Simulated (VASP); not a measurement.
Method: PBE GGA, VASP's PBE PAW potentials (set 64) (plane waves; VASP).

Input for VASP

File KPOINTS:
```
Automatic mesh
0
Gamma
7 7 7
0 0 0
```

INCAR:
```
LWAVE = .FALSE.
ALGO = Normal
ISIF = 2
LREAL = .FALSE.
LMAXMIX = 6
NELM = 100
SYSTEM = EuS
EDIFF = 1E-6   ! SCF stop (eV)
ISYM = 0
ENCUT = 400   ! plane-wave cut-off (eV)
LASPH = .TRUE.   ! aspherical one-centre terms
GGA = PE   ! PBE
PREC = Accurate
ISMEAR = 0   ! Gaussian
LCHARG = .FALSE.
SIGMA = 0.05
```

POSCAR:
```
EuS
1
    0.0000000000     3.0447000000     3.0447000000
    3.0447000000     0.0000000000     3.0447000000
    3.0447000000     3.0447000000     0.0000000000
Eu S
1 1
Direct
  0.0000000000   0.0000000000   0.0000000000
  0.5000000000   0.5000000000   0.5000000000
```

POTCAR, in this order: Eu_2 S (PBE.64 set). Program: vasp_std.

The resulting files:

OSZICAR:
```
       N       E                     dE             d eps       ncg     rms          rms(c)
DAV:   1     0.593962785039E+02    0.59396E+02   -0.51675E+03  4032   0.899E+02
DAV:   2    -0.516302579230E+01   -0.64559E+02   -0.60264E+02  5876   0.260E+02
DAV:   3    -0.107736380006E+02   -0.56106E+01   -0.54821E+01  6133   0.584E+01
DAV:   4    -0.108656796264E+02   -0.92042E-01   -0.91846E-01  6042   0.647E+00
DAV:   5    -0.108679173293E+02   -0.22377E-02   -0.22368E-02  6350   0.965E-01    0.108E+01
DAV:   6    -0.105213572668E+02    0.34656E+00   -0.10696E+00  6109   0.565E+00    0.784E+00
DAV:   7    -0.105332172819E+02   -0.11860E-01   -0.15330E-01  6434   0.249E+00    0.336E+00
DAV:   8    -0.105409146588E+02   -0.76974E-02   -0.17718E-02  5552   0.935E-01    0.226E-01
DAV:   9    -0.105413371126E+02   -0.42245E-03   -0.90791E-04  5381   0.282E-01    0.132E-01
DAV:  10    -0.105417365999E+02   -0.39949E-03   -0.62439E-04  5152   0.171E-01    0.799E-02
DAV:  11    -0.105417162051E+02    0.20395E-04   -0.12985E-04  6444   0.665E-02    0.194E-02
DAV:  12    -0.105417170616E+02   -0.85657E-06   -0.44771E-06  5630   0.178E-02
   1 F= -.10541717E+02 E0= -.10541717E+02  d E =-.304568E-16
```

OUTCAR:
```
------------------------ aborting loop because EDIFF is reached ----------------------------------------
  FORCE on cell =-STRESS in cart. coord.  units (eV):
  Direction    XX          YY          ZZ          XY          YZ          ZX
  --------------------------------------------------------------------------------------
  Total       -1.7167595     -1.7167772     -1.7167796     -0.0000041     -0.0000046      0.0000036
  in kB      -48.7255256    -48.7260276    -48.7260953     -0.0001169     -0.0001292      0.0001033
  external PRESSURE =     -48.7258829 kB  Pullay stress =       0.0000000 kB
  volume of cell :       56.45
      direct lattice vectors                 reciprocal lattice vectors
     0.000000000  3.044700000  3.044700000    -0.164219792  0.164219792  0.164219792
     3.044700000  0.000000000  3.044700000     0.164219792 -0.164219792  0.164219792
     3.044700000  3.044700000  0.000000000     0.164219792  0.164219792 -0.164219792
  FREE ENERGIE OF THE ION-ELECTRON SYSTEM (eV)
  ---------------------------------------------------
  free  energy   TOTEN  =       -10.5417170616 eV

  energy  without entropy=      -10.5417170616  energy(sigma->0) =      -10.54171706
```
(Selected blocks of OUTCAR.)

The 4f electrons are frozen in the core of the lanthanide potential, so 4f levels, which can set the real gap, and their magnetism are missing.

The compound is EuS in the rock salt structure. The cell was not relaxed at this level. The run is one of a series of settings (ISYM = 0 against the base run), some of them coarse on purpose.
